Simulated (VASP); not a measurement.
Method: PBE GGA, VASP's PBE PAW potentials (set 64) (plane waves; VASP).

A VASP calculation is set up with these files.

**POSCAR**
```
InAs
1.0
 -0.0309291674   3.0929167403   3.0929167403
  3.0619875729   0.0000000000   3.0619875729
  3.0929167403   3.0929167403  -0.0309291674
In As
1 1
direct
  0.0000000000   0.0000000000   0.0000000000
  0.2500000000   0.2500000000   0.2500000000
```

KPOINTS:
```
Regular mesh
0
gamma
  10 10 10
0 0 0
```

INCAR:
```
ALGO = Normal
EDIFF = 1E-7
ENCUT = 480
GGA = PE
ISIF = 2
ISMEAR = 1
LASPH = .True.
LCHARG = .False.
LMAXMIX = 4
LREAL = .False.
LWAVE = .False.
NELM = 100
PREC = Accurate
SIGMA = 0.1
SYSTEM = InAs
```

POTCAR, in this order: In_d As (PBE.64 set). Program: vasp_std.

The resulting files:

OSZICAR:
```
       N       E                     dE             d eps       ncg     rms          rms(c)
DAV:   1     0.110490169102E+03    0.11049E+03   -0.81112E+03  4446   0.138E+03
DAV:   2     0.223615546702E+00   -0.11027E+03   -0.10704E+03  4606   0.311E+02
DAV:   3    -0.775002142106E+01   -0.79736E+01   -0.79014E+01  5809   0.894E+01
DAV:   4    -0.796098777774E+01   -0.21097E+00   -0.21081E+00  4999   0.166E+01
DAV:   5    -0.797074238670E+01   -0.97546E-02   -0.97541E-02  6505   0.313E+00    0.406E+00
DAV:   6    -0.773224665032E+01    0.23850E+00   -0.44430E-01  6596   0.118E+01    0.227E+00
DAV:   7    -0.771337073077E+01    0.18876E-01   -0.12755E-01  6190   0.328E+00    0.694E-01
DAV:   8    -0.771454552140E+01   -0.11748E-02   -0.12135E-02  5290   0.157E+00    0.172E-01
DAV:   9    -0.771520920201E+01   -0.66368E-03   -0.12295E-03  5496   0.444E-01    0.106E-01
DAV:  10    -0.771533144509E+01   -0.12224E-03   -0.17090E-04  5815   0.164E-01    0.684E-02
DAV:  11    -0.771537729025E+01   -0.45845E-04   -0.16335E-04  4701   0.136E-01    0.558E-02
DAV:  12    -0.771537949639E+01   -0.22061E-05   -0.12105E-05  4806   0.288E-02    0.148E-02
DAV:  13    -0.771537976702E+01   -0.27062E-06   -0.21549E-06  5556   0.942E-03    0.833E-03
DAV:  14    -0.771537999029E+01   -0.22328E-06   -0.15363E-07  4401   0.430E-03    0.293E-03
DAV:  15    -0.771538019678E+01   -0.20649E-06   -0.44696E-08  2703   0.235E-03    0.664E-04
DAV:  16    -0.771538023984E+01   -0.43054E-07   -0.94656E-09  2348   0.117E-03
   1 F= -.77153802E+01 E0= -.77154566E+01  d E =0.229080E-03
```

File OUTCAR:
```
------------------------ aborting loop because EDIFF is reached ----------------------------------------
  FORCE on cell =-STRESS in cart. coord.  units (eV):
  Direction    XX          YY          ZZ          XY          YZ          ZX
  --------------------------------------------------------------------------------------
  Total        0.0385587      0.0366659      0.0385587      0.0000000      0.0000000      0.3714846
  in kB        1.0440999      0.9928454      1.0440999      0.0000000      0.0000000     10.0591243
  external PRESSURE =       1.0270151 kB  Pullay stress =       0.0000000 kB
  volume of cell :       59.17
      direct lattice vectors                 reciprocal lattice vectors
    -0.030929167  3.092916740  3.092916740    -0.160059111  0.161659702  0.160059111
     3.061987573  0.000000000  3.061987573     0.163292629 -0.161659702  0.163292629
     3.092916740  3.092916740 -0.030929167     0.160059111  0.161659702 -0.160059111
  FREE ENERGIE OF THE ION-ELECTRON SYSTEM (eV)
  ---------------------------------------------------
  free  energy   TOTEN  =        -7.7153802398 eV

  energy  without entropy=       -7.7156093198  energy(sigma->0) =       -7.71545660
```
(Selected blocks of OUTCAR.)

The compound is InAs in the zinc blende structure. This cell was strained or had an atom moved on purpose.
